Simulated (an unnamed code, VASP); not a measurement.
## BaBiSb: VASP beside the unnamed code

```
Ba Sb Bi
1.0
     5.22045    0.00000    0.00000
    -2.61023    4.52105    0.00000
     0.00000    0.00000    9.60703
Ba Sb Bi
2 2 2
Direct
  0.00000 0.00000 0.00000
  0.00000 0.00000 0.50000
  0.66670 0.33330 0.25000
  0.33340 0.66670 0.75000
  0.33330 0.66670 0.25000
  0.66660 0.33330 0.75000
```

The cell was built by a generator and needn't be a form met in nature.

Alike in both runs: task single point; functional PBE; k mesh 4 × 4 × 2; no spin polarisation.

|  | VASP | unnamed code |
| --- | --- | --- |
| version | VASP 6.6.1 | unnamed code |
| potentials or method | VASP PAW PBE potentials, release 64 (Ba_sv, Sb, Bi_d) | PAW plane waves |
| plane-wave cutoff (eV) | 520 | 420 |
| occupations | fermi-dirac, width 0.1 eV | fermi-dirac |
| valence electrons in the cell | 60 | 80 |

The unnamed code gave:

```
gap on the k mesh at the Fermi level (eV)       : none
pressure (GPa)                                  : 1.2
largest component of the traceless stress (GPa) : 1.42
```

Problem. Which values does VASP return?

Solution. gap on the k mesh at the Fermi level (eV): none; pressure (GPa): 1.4; largest component of the traceless stress (GPa): 1.47.

A gap of «none» marks a metal or a gap that the smearing closes. The two sets of potentials don't hold the same shells in valence.

Caveats: spin-orbit coupling is left out, which moves the levels of the heavy elements.
